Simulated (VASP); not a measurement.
Consider the following.

```xyz
2
Lattice="0.0000 2.9601 2.9601 2.9601 0.0000 2.9601 2.9601 2.9601 0.0000" Properties=species:S:1:pos:R:3 pbc="T T T"
Na     0.0000     0.0000     0.0000
Br     2.9601     2.9601     2.9601
```

These are PBEsol GGA, VASP's PBE PAW potentials (set 64) (plane waves; VASP) values and carry that method's errors. Settings: 480 eV cut-off, 8×8×8 Γ-centred mesh, Gaussian smearing of 0.050 eV, potentials Na_pv Br.

Stress in GPa, positive for a compressed cell; the cube axes lie along x, y and z, and the ions stay on their sites.

```tsv
strain	σxx	σyy	σzz
none	0.08	0.08	0.08
εxx = -2.0 %, εyy = -2.0 %	1.39	1.39	0.48
εxx = +0.5 %, εyy = +0.5 %, εzz = +0.5 %	-0.24	-0.24	-0.24
εyy = +0.5 %	0.03	-0.15	0.03
```

**Question.** Fit C11 and C12 to these rows, and predict the stress for εzz = -4.0 %.

**Answer.** Least squares on Δσ_i = −C11 ε_i − C12 (ε_j + ε_k) over all components shown gives C11 = 55 GPa and C12 = 10 GPa, and so σxx, σyy, σzz = 0.47, 0.47, 2.26 GPa. The run gave 0.50, 0.50, 2.53 GPa; the difference holds the non-linear terms and numerical noise.

Left out are shears, moved atoms, failed runs and, from the fit, strains over 2.5 %.

The compound is NaBr in the rock salt structure.
